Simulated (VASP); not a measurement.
Output of a VASP run:

OSZICAR:
```
       N       E                     dE             d eps       ncg     rms          rms(c)
DAV:   1     0.689201393409E+03    0.68920E+03   -0.30509E+04  1338   0.205E+03
DAV:   2     0.810255086822E+02   -0.60818E+03   -0.59014E+03  1398   0.560E+02
DAV:   3    -0.257898187962E+02   -0.10682E+03   -0.10314E+03  1492   0.172E+02
DAV:   4    -0.339656898512E+02   -0.81759E+01   -0.81043E+01  1590   0.494E+01
DAV:   5    -0.342952054737E+02   -0.32952E+00   -0.32882E+00  1815   0.919E+00    0.126E+01
DAV:   6    -0.333500400438E+02    0.94517E+00   -0.20763E+00  1799   0.199E+01    0.845E+00
DAV:   7    -0.333233760748E+02    0.26664E-01   -0.14235E+00  1436   0.545E+00    0.142E+00
DAV:   8    -0.333098165606E+02    0.13560E-01   -0.25595E-01  1658   0.487E+00    0.125E+00
DAV:   9    -0.333121248491E+02   -0.23083E-02   -0.27231E-02  1530   0.124E+00    0.298E-01
DAV:  10    -0.333113104372E+02    0.81441E-03   -0.42799E-03  1837   0.451E-01    0.245E-01
DAV:  11    -0.333115929459E+02   -0.28251E-03   -0.16897E-03  1484   0.232E-01    0.146E-01
DAV:  12    -0.333116958400E+02   -0.10289E-03   -0.16726E-04  1604   0.132E-01    0.188E-02
DAV:  13    -0.333117175346E+02   -0.21695E-04   -0.44918E-05  1641   0.389E-02    0.179E-02
DAV:  14    -0.333117213169E+02   -0.37823E-05   -0.75773E-06  1319   0.159E-02    0.432E-03
DAV:  15    -0.333117216139E+02   -0.29704E-06   -0.69624E-07  1003   0.544E-03
   1 F= -.33311722E+02 E0= -.33311722E+02  d E =-.333117E+02
       N       E                     dE             d eps       ncg     rms          rms(c)
DAV:   1    -0.333121134855E+02   -0.39217E-03   -0.23297E-02  1791   0.114E+00    0.144E-01
DAV:   2    -0.333119046182E+02    0.20887E-03   -0.20863E-03  1720   0.505E-01    0.627E-02
DAV:   3    -0.333118645742E+02    0.40044E-04   -0.29549E-04  1885   0.901E-02    0.330E-02
DAV:   4    -0.333118404865E+02    0.24088E-04   -0.23342E-05  1827   0.435E-02    0.126E-02
DAV:   5    -0.333118379658E+02    0.25207E-05   -0.63852E-06  1511   0.172E-02    0.341E-03
DAV:   6    -0.333118384652E+02   -0.49936E-06   -0.19951E-06  1003   0.103E-02
   2 F= -.33311838E+02 E0= -.33311838E+02  d E =-.116851E-03
```

### OUTCAR
```
------------------------ aborting loop because EDIFF is reached ----------------------------------------
  FORCE on cell =-STRESS in cart. coord.  units (eV):
  Direction    XX          YY          ZZ          XY          YZ          ZX
  --------------------------------------------------------------------------------------
  Total        0.0148801      0.0148801      0.0571224     -0.0000000      0.0000000      0.0000000
  in kB        0.1261708      0.1261708      0.4843499     -0.0000000      0.0000000      0.0000000
  external PRESSURE =       0.2455638 kB  Pullay stress =       0.0000000 kB
  volume of cell :      188.95
      direct lattice vectors                 reciprocal lattice vectors
     3.626109272  0.000000000  0.000000000     0.275777679  0.159220306 -0.000000000
    -1.813054636  3.140302970  0.000000000     0.000000000  0.318440612  0.000000000
     0.000000000  0.000000000 16.593776964    -0.000000000 -0.000000000  0.060263556
  FREE ENERGIE OF THE ION-ELECTRON SYSTEM (eV)
  ---------------------------------------------------
  free  energy   TOTEN  =       -33.3118384652 eV

  energy  without entropy=      -33.3118384652  energy(sigma->0) =      -33.31183847

 reached required accuracy - stopping structural energy minimisation
```
(Selected blocks of OUTCAR.)

### POSCAR
```
GaS
1
    3.6266799876     0.0000000000     0.0000000000
   -1.8133399938     3.1407972246     0.0000000000
   -0.0000000000     0.0000000000    16.6010832979
Ga S
4 4
Direct
  0.3333330000   0.6666670000   0.3245130185
  0.6666670000   0.3333330000   0.6754869815
  0.6666670000   0.3333330000   0.8245130185
  0.3333330000   0.6666670000   0.1754869815
  0.3333330000   0.6666670000   0.8898673004
  0.6666670000   0.3333330000   0.1101326996
  0.6666670000   0.3333330000   0.3898673004
  0.3333330000   0.6666670000   0.6101326996
```

### Question
Reconstruct the remaining input files.

### Answer
One answer among several that fit: the input of the run itself, PBE GGA, plane waves, VASP's PBE PAW potentials (set 64).

### KPOINTS
```
K-points
0
G
  6 6 2
```

**INCAR**
```
SYSTEM = GaS
PREC = Accurate
ENCUT = 400
EDIFF = 1E-6
NELM = 100
ALGO = Normal
LREAL = .FALSE.
LASPH = .TRUE.
ISMEAR = 0
SIGMA = 0.05
GGA = PE
LMAXMIX = 4
LWAVE = .FALSE.
LCHARG = .FALSE.
IBRION = 2
ISIF = 3
NSW = 60
EDIFFG = -0.02
```

POTCAR, in this order: Ga_d S (PBE.64 set). Program: vasp_std.

Without a dispersion term in the relaxation, distances and binding between the weakly bound layers, chains or molecules are unreliable, and so is what depends on them.

The structure comes from a computed database's GaS entry (P6_3/mmc); how it stands against other phases isn't given here. This run relaxes it. Symmetry was kept, so distortions that lower it aren't found. The start is the result of an earlier pass.
